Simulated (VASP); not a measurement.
Calculation: PBE GGA, VASP's PBE PAW potentials (set 64) (plane waves; VASP).

The input files of a VASP run:

### POSCAR
```
Ga31SnAs32
1
   11.5222104216     0.0000000000     0.0000000000
    0.0000000000    11.5222104216    -0.0000000000
   -0.0000000000    -0.0000000000    11.5222104216
Ga As Sn
31 32 1
Direct
  0.5000000000   0.0000000000   0.0000000000
  0.7500000000   0.2500000000   0.0000000000
  0.7500000000   0.0000000000   0.2500000000
  0.0000000000   0.0000000000   0.0000000000
  0.2500000000   0.2500000000   0.0000000000
  0.5000000000   0.5000000000   0.0000000000
  0.7500000000   0.7500000000   0.0000000000
  0.2500000000   0.0000000000   0.2500000000
  0.5000000000   0.2500000000   0.2500000000
  0.7500000000   0.5000000000   0.2500000000
  0.5000000000   0.0000000000   0.5000000000
  0.7500000000   0.2500000000   0.5000000000
  0.7500000000   0.0000000000   0.7500000000
  0.0000000000   0.5000000000   0.0000000000
  0.2500000000   0.7500000000   0.0000000000
  0.0000000000   0.2500000000   0.2500000000
  0.2500000000   0.5000000000   0.2500000000
  0.5000000000   0.7500000000   0.2500000000
  0.0000000000   0.0000000000   0.5000000000
  0.2500000000   0.2500000000   0.5000000000
  0.7500000000   0.7500000000   0.5000000000
  0.2500000000   0.0000000000   0.7500000000
  0.5000000000   0.2500000000   0.7500000000
  0.7500000000   0.5000000000   0.7500000000
  0.0000000000   0.7500000000   0.2500000000
  0.0000000000   0.5000000000   0.5000000000
  0.2500000000   0.7500000000   0.5000000000
  0.0000000000   0.2500000000   0.7500000000
  0.2500000000   0.5000000000   0.7500000000
  0.5000000000   0.7500000000   0.7500000000
  0.0000000000   0.7500000000   0.7500000000
  0.6250000000   0.1250000000   0.1250000000
  0.8750000000   0.3750000000   0.1250000000
  0.8750000000   0.1250000000   0.3750000000
  0.1250000000   0.1250000000   0.1250000000
  0.3750000000   0.3750000000   0.1250000000
  0.6250000000   0.6250000000   0.1250000000
  0.8750000000   0.8750000000   0.1250000000
  0.3750000000   0.1250000000   0.3750000000
  0.6254130000   0.3791350000   0.3785160000
  0.8750000000   0.6250000000   0.3750000000
  0.6250000000   0.1250000000   0.6250000000
  0.8750000000   0.3750000000   0.6250000000
  0.8750000000   0.1250000000   0.8750000000
  0.1250000000   0.6250000000   0.1250000000
  0.3750000000   0.8750000000   0.1250000000
  0.1250000000   0.3750000000   0.3750000000
  0.3759360000   0.6266890000   0.3753570000
  0.6250000000   0.8750000000   0.3750000000
  0.1250000000   0.1250000000   0.6250000000
  0.3760740000   0.3791450000   0.6264650000
  0.6228940000   0.6213760000   0.6265390000
  0.8750000000   0.8750000000   0.6250000000
  0.3750000000   0.1250000000   0.8750000000
  0.6250000000   0.3750000000   0.8750000000
  0.8750000000   0.6250000000   0.8750000000
  0.1250000000   0.8750000000   0.3750000000
  0.1250000000   0.6250000000   0.6250000000
  0.3750000000   0.8750000000   0.6250000000
  0.1250000000   0.3750000000   0.8750000000
  0.3750000000   0.6250000000   0.8750000000
  0.6250000000   0.8750000000   0.8750000000
  0.1250000000   0.8750000000   0.8750000000
  0.4995300000   0.4975620000   0.5034130000
```

File KPOINTS:
```
Automatic mesh
0
Gamma
1 1 1
0 0 0
```

INCAR:
```
! general
SYSTEM   =  Ga31SnAs32
PREC     =  Normal
ENCUT    =  400
LREAL    =  Auto
LASPH    =  .True.
ISYM     =  0
NELECT   =  260.0

! electronic loop
EDIFF    =  1E-5
NELM     =  100
NELMIN   =  4
ALGO     =  Fast
LMAXMIX  =  4

! smearing
ISMEAR   =  0
SIGMA    =  0.05

! functional
GGA      =  PE

! ions
IBRION   =  2
NSW      =  60
ISIF     =  2
EDIFFG   =  -0.03

! output
LWAVE    =  .False.
LCHARG   =  .False.
```

POTCAR, in this order: Ga As Sn (PBE.64 set). Program: vasp_gam.

Output of the run:

OSZICAR:
```
       N       E                     dE             d eps       ncg     rms          rms(c)
DAV:   1     0.157657243839E+04    0.15766E+04   -0.94221E+04   326   0.113E+03
DAV:   2    -0.601059725361E+02   -0.16367E+04   -0.15536E+04   417   0.202E+02
DAV:   3    -0.250498443027E+03   -0.19039E+03   -0.18572E+03   396   0.720E+01
DAV:   4    -0.256820994094E+03   -0.63226E+01   -0.62460E+01   372   0.135E+01
DAV:   5    -0.256972601300E+03   -0.15161E+00   -0.15080E+00   404   0.207E+00    0.215E+01
RMM:   6    -0.250834321711E+03    0.61383E+01   -0.86203E+00   326   0.403E+00    0.127E+01
RMM:   7    -0.249989962676E+03    0.84436E+00   -0.12700E+01   326   0.479E+00    0.286E+00
RMM:   8    -0.249889819729E+03    0.10014E+00   -0.22119E+00   326   0.255E+00    0.103E+00
RMM:   9    -0.249828331544E+03    0.61488E-01   -0.25456E-01   334   0.844E-01    0.259E-01
RMM:  10    -0.249839171609E+03   -0.10840E-01   -0.72417E-02   340   0.382E-01    0.348E-01
RMM:  11    -0.249834083465E+03    0.50881E-02   -0.33134E-02   326   0.279E-01    0.893E-02
RMM:  12    -0.249834536523E+03   -0.45306E-03   -0.43374E-03   337   0.110E-01    0.988E-02
RMM:  13    -0.249834163422E+03    0.37310E-03   -0.44624E-04   327   0.434E-02    0.418E-02
RMM:  14    -0.249834107958E+03    0.55463E-04   -0.60972E-04   328   0.335E-02    0.702E-03
RMM:  15    -0.249834113049E+03   -0.50901E-05   -0.90790E-05   321   0.157E-02
   1 F= -.24983411E+03 E0= -.24978979E+03  d E =-.249834E+03
       N       E                     dE             d eps       ncg     rms          rms(c)
DAV:   1    -0.250263674100E+03   -0.42957E+00   -0.17433E+01   348   0.651E+00    0.169E+00
RMM:   2    -0.250353452043E+03   -0.89778E-01   -0.12726E+00   327   0.153E+00    0.497E-01
RMM:   3    -0.250370530999E+03   -0.17079E-01   -0.21495E-01   339   0.647E-01    0.413E-01
RMM:   4    -0.250370666408E+03   -0.13541E-03   -0.26200E-02   342   0.250E-01    0.253E-01
RMM:   5    -0.250370454530E+03    0.21188E-03   -0.70625E-03   333   0.132E-01    0.403E-02
RMM:   6    -0.250370529497E+03   -0.74967E-04   -0.12671E-03   354   0.543E-02    0.210E-02
RMM:   7    -0.250370550840E+03   -0.21343E-04   -0.22164E-04   316   0.233E-02    0.900E-03
RMM:   8    -0.250370554415E+03   -0.35749E-05   -0.34312E-05   218   0.973E-03
   2 F= -.25037055E+03 E0= -.25033539E+03  d E =-.536441E+00
       N       E                     dE             d eps       ncg     rms          rms(c)
DAV:   1    -0.250462379979E+03   -0.91829E-01   -0.72610E+00   332   0.422E+00    0.990E-01
RMM:   2    -0.250495604533E+03   -0.33225E-01   -0.51508E-01   327   0.992E-01    0.308E-01
RMM:   3    -0.250502172679E+03   -0.65681E-02   -0.84420E-02   341   0.423E-01    0.209E-01
RMM:   4    -0.250502246059E+03   -0.73380E-04   -0.13170E-02   338   0.175E-01    0.916E-02
RMM:   5    -0.250502362898E+03   -0.11684E-03   -0.21477E-03   343   0.745E-02    0.327E-02
RMM:   6    -0.250502408116E+03   -0.45218E-04   -0.55136E-04   348   0.337E-02    0.142E-02
RMM:   7    -0.250502414216E+03   -0.61000E-05   -0.73348E-05   260   0.137E-02
   3 F= -.25050241E+03 E0= -.25048232E+03  d E =-.668301E+00
       N       E                     dE             d eps       ncg     rms          rms(c)
DAV:   1    -0.250510370823E+03   -0.79627E-02   -0.15245E+00   348   0.197E+00    0.421E-01
RMM:   2    -0.250517089687E+03   -0.67189E-02   -0.10521E-01   327   0.453E-01    0.132E-01
RMM:   3    -0.250518555545E+03   -0.14659E-02   -0.17718E-02   342   0.193E-01    0.826E-02
RMM:   4    -0.250518546027E+03    0.95176E-05   -0.25189E-03   336   0.799E-02    0.304E-02
RMM:   5    -0.250518583248E+03   -0.37221E-04   -0.50329E-04   344   0.354E-02    0.151E-02
RMM:   6    -0.250518591819E+03   -0.85707E-05   -0.12220E-04   277   0.159E-02    0.643E-03
RMM:   7    -0.250518592112E+03   -0.29300E-06   -0.15993E-05   202   0.654E-03
   4 F= -.25051859E+03 E0= -.25050543E+03  d E =-.684479E+00
       N       E                     dE             d eps       ncg     rms          rms(c)
DAV:   1    -0.250597415362E+03   -0.78824E-01   -0.41676E+00   332   0.328E+00    0.690E-01
RMM:   2    -0.250617510974E+03   -0.20096E-01   -0.28140E-01   326   0.801E-01    0.235E-01
RMM:   3    -0.250621157476E+03   -0.36465E-02   -0.44422E-02   351   0.328E-01    0.194E-01
RMM:   4    -0.250620997161E+03    0.16031E-03   -0.51229E-03   332   0.126E-01    0.878E-02
RMM:   5    -0.250621102052E+03   -0.10489E-03   -0.15471E-03   337   0.663E-02    0.297E-02
RMM:   6    -0.250621101616E+03    0.43549E-06   -0.49911E-04   336   0.327E-02    0.177E-02
RMM:   7    -0.250621100743E+03    0.87375E-06   -0.90253E-05   274   0.160E-02
   5 F= -.25062110E+03 E0= -.25061474E+03  d E =-.102509E+00
       N       E                     dE             d eps       ncg     rms          rms(c)
DAV:   1    -0.250624162457E+03   -0.30608E-02   -0.46924E-01   356   0.113E+00    0.214E-01
RMM:   2    -0.250626410786E+03   -0.22483E-02   -0.31338E-02   327   0.268E-01    0.744E-02
RMM:   3    -0.250626862621E+03   -0.45183E-03   -0.51071E-03   353   0.111E-01    0.516E-02
RMM:   4    -0.250626849216E+03    0.13405E-04   -0.60645E-04   332   0.427E-02    0.218E-02
RMM:   5    -0.250626862053E+03   -0.12837E-04   -0.16360E-04   319   0.214E-02    0.101E-02
RMM:   6    -0.250626862663E+03   -0.60992E-06   -0.54189E-05   253   0.108E-02
   6 F= -.25062686E+03 E0= -.25062210E+03  d E =-.108271E+00
       N       E                     dE             d eps       ncg     rms          rms(c)
DAV:   1    -0.250638733744E+03   -0.11872E-01   -0.39540E-01   326   0.117E+00    0.231E-01
RMM:   2    -0.250640863665E+03   -0.21299E-02   -0.27538E-02   326   0.301E-01    0.781E-02
RMM:   3    -0.250641289173E+03   -0.42551E-03   -0.46604E-03   353   0.123E-01    0.509E-02
RMM:   4    -0.250641267238E+03    0.21935E-04   -0.54406E-04   331   0.462E-02    0.183E-02
RMM:   5    -0.250641279123E+03   -0.11885E-04   -0.13572E-04   338   0.219E-02    0.923E-03
RMM:   6    -0.250641278021E+03    0.11014E-05   -0.35973E-05   242   0.102E-02
   7 F= -.25064128E+03 E0= -.25063670E+03  d E =-.144154E-01
       N       E                     dE             d eps       ncg     rms          rms(c)
DAV:   1    -0.250643414973E+03   -0.21359E-02   -0.19737E-01   348   0.826E-01    0.165E-01
RMM:   2    -0.250644493593E+03   -0.10786E-02   -0.13883E-02   326   0.214E-01    0.550E-02
RMM:   3    -0.250644712816E+03   -0.21922E-03   -0.23724E-03   354   0.872E-02    0.362E-02
RMM:   4    -0.250644701213E+03    0.11603E-04   -0.27691E-04   331   0.328E-02    0.133E-02
RMM:   5    -0.250644707225E+03   -0.60118E-05   -0.68315E-05   278   0.157E-02
   8 F= -.25064471E+03 E0= -.25064028E+03  d E =-.178446E-01
       N       E                     dE             d eps       ncg     rms          rms(c)
DAV:   1    -0.250644727196E+03   -0.25983E-04   -0.44985E-03   388   0.126E-01    0.268E-02
RMM:   2    -0.250644758946E+03   -0.31751E-04   -0.37759E-04   326   0.354E-02    0.929E-03
RMM:   3    -0.250644764712E+03   -0.57663E-05   -0.60234E-05   250   0.146E-02    0.615E-03
RMM:   4    -0.250644764602E+03    0.11079E-06   -0.76707E-06   187   0.557E-03
   9 F= -.25064476E+03 E0= -.25064033E+03  d E =-.179019E-01
       N       E                     dE             d eps       ncg     rms          rms(c)
DAV:   1    -0.250646645211E+03   -0.18805E-02   -0.12642E-01   342   0.660E-01    0.132E-01
RMM:   2    -0.250647359665E+03   -0.71445E-03   -0.93145E-03   326   0.172E-01    0.427E-02
RMM:   3    -0.250647490559E+03   -0.13089E-03   -0.14971E-03   351   0.692E-02    0.268E-02
RMM:   4    -0.250647488172E+03    0.23871E-05   -0.18180E-04   332   0.262E-02    0.101E-02
RMM:   5    -0.250647491855E+03   -0.36832E-05   -0.45273E-05   252   0.126E-02
  10 F= -.25064749E+03 E0= -.25064287E+03  d E =-.272725E-02
```

File OUTCAR:
```
------------------------ aborting loop because EDIFF is reached ----------------------------------------
  FORCE on cell =-STRESS in cart. coord.  units (eV):
  Direction    XX          YY          ZZ          XY          YZ          ZX
  --------------------------------------------------------------------------------------
  Total       48.9890162     48.9735054     48.9801300     -0.0277580     -0.1082888     -0.0561396
  in kB       51.3099858     51.2937401     51.3006786     -0.0290731     -0.1134192     -0.0587994
  external PRESSURE =      51.3014681 kB  Pullay stress =       0.0000000 kB
  volume of cell :     1529.70
      direct lattice vectors                 reciprocal lattice vectors
    11.522210422  0.000000000  0.000000000     0.086788903  0.000000000  0.000000000
     0.000000000 11.522210422  0.000000000     0.000000000  0.086788903  0.000000000
     0.000000000  0.000000000 11.522210422     0.000000000  0.000000000  0.086788903
  FREE ENERGIE OF THE ION-ELECTRON SYSTEM (eV)
  ---------------------------------------------------
  free  energy   TOTEN  =      -250.6474918553 eV

  energy  without entropy=     -250.6382489312  energy(sigma->0) =     -250.64287039

 reached required accuracy - stopping structural energy minimisation
```
(Selected blocks of OUTCAR.)

File CONTCAR:
```
Ga31SnAs32
   1.00000000000000
    11.5222104216000005    0.0000000000000000    0.0000000000000000
     0.0000000000000000   11.5222104216000005    0.0000000000000000
     0.0000000000000000    0.0000000000000000   11.5222104216000005
  Ga              As              Sn
    31    32     1
Direct
     0.4999750930087986    0.0001116555250565    0.0001775744943564
     0.7502587423716236    0.2495620428132022    0.0009650887457123
     0.7502869267733284    0.0007278149885293    0.2498069371665937
     0.9999808171002753    0.9999770167550964    0.9999774563039936
     0.2499111321619844    0.2497772292279614    0.9994414155658150
     0.4999674474380917    0.4999029106500932    0.0001608496923212
     0.7502760935550169    0.7502682558848268    0.9992056513937172
     0.2498765201625273    0.9995070476388984    0.2498763274533712
     0.4993271508946321    0.2476957734162585    0.2476547301347367
     0.7530851974423297    0.5016837764203762    0.2471271516876238
     0.4999888560462038    0.0000570418166611    0.4999257771029321
     0.7529473807272159    0.2471921913705957    0.5013416096549218
     0.7502559196479901    0.9992829855542347    0.7502278289168778
     0.9999223991570035    0.4999712730638057    0.0002321860131674
     0.2496226369900287    0.7503521176180605    0.0009854945422986
     0.9993628796198971    0.2498043480752198    0.2498188568719396
     0.2473288615575043    0.4989395608899996    0.2472621460798597
     0.5014464391127053    0.7530386158258080    0.2471021563914639
     0.9998658169599867    0.9999509928470866    0.5000281488655172
     0.2471784506058344    0.2472097830466666    0.4990465134832094
     0.7525635979952027    0.7525339825934673    0.4991081579943289
     0.2497294231783871    0.0007828522980851    0.7502832570582562
     0.5012361831581380    0.2470243700826691    0.7531216842910643
     0.7531346439600604    0.4984440376971385    0.7532563932411613
     0.0007790201296827    0.7503272631600607    0.2498031288442846
     0.0000370712196943    0.4999466318967041    0.4999102457526374
     0.2471078087606669    0.7530267361125872    0.5012239121610141
     0.0008627381041360    0.2496563419725083    0.7502732283247333
     0.2465101379835479    0.5018797312293695    0.7534904592841771
     0.4986618159106562    0.7530040952453242    0.7531223367549765
     0.9991292465319482    0.7504025343691261    0.7502341572587344
     0.6254954223976575    0.1249807846894413    0.1251789160225349
     0.8750300953483943    0.3744742697321584    0.1250901691298711
     0.8750843131121377    0.1249868284497490    0.3744723619489889
     0.1251957894386172    0.1251927201239589    0.1251908770871208
     0.3748040552981814    0.3747288553009714    0.1249551894456853
     0.6252827175551574    0.6253687019879555    0.1247325290151844
     0.8748208730966175    0.8748220590063845    0.1251758486806349
     0.3748197571037623    0.1250234263066542    0.3747795892528520
     0.6352342479212509    0.3659525181738355    0.3657128279891748
     0.8753308372047534    0.6254821075768999    0.3747968093788130
     0.6252433118522140    0.1248128166053851    0.6252668725896032
     0.8754085613702433    0.3746569268997719    0.6253506752942768
     0.8748415978560410    0.1251609779881692    0.8748278113789805
     0.1248994830668948    0.6255223466241894    0.1250382683927413
     0.3744696331039368    0.8751795960136437    0.1250581840469094
     0.1249083171254847    0.3747613807697165    0.3747242730548122
     0.3652747289685427    0.6351817112692216    0.3652372937200343
     0.6253623306628276    0.8752134920419248    0.3748048022664623
     0.1249052406813767    0.1248314341107175    0.6255504590091768
     0.3643075553526767    0.3648924293701171    0.6361145554145226
     0.6348385072039056    0.6346692671722396    0.6357063307286055
     0.8749554285602206    0.8750707633639057    0.6255364541448885
     0.3744239411805647    0.1248832994122610    0.8751843148678055
     0.6253539495226959    0.3745823534692782    0.8754753623724350
     0.8752163841912949    0.6255724587352407    0.8751970177437028
     0.1249631059210662    0.8752268453543544    0.3744658238194360
     0.1246259198799186    0.6254612603698773    0.6252029069335243
     0.3747106020378808    0.8753233403781207    0.6253006834261267
     0.1248470863841990    0.3744319542435592    0.8753190137670228
     0.3746265013201348    0.6254691995144596    0.8755462256656135
     0.6255655178463814    0.8752534381051430    0.8752048816796886
     0.1251655657941263    0.8748489649482989    0.8748320687920389
     0.4992191733757556    0.4998474618069168    0.5010697414149397
```

The cell is charged, with a uniform compensating background. The supercell is sampled at Γ alone, which is coarse: total energies, pressure and levels can be off, energies of defects by several tenths of an eV.

The cell is a supercell with a defect, built from GaAs (zinc blende): Sn_Ga, charge -3. Sn on a Ga site is a donor, so this charge is a hypothetical one: four electrons sit above the filled valence bands, some of them in the host's conduction band and not bound to the defect. The total energy has no correction for the charge's periodic images. The pressure and stress also hold a spurious term from the net charge and its uniform background, so they don't measure the strain that the defect causes. The run is not spin-polarised, so no state with unpaired spins was tried.
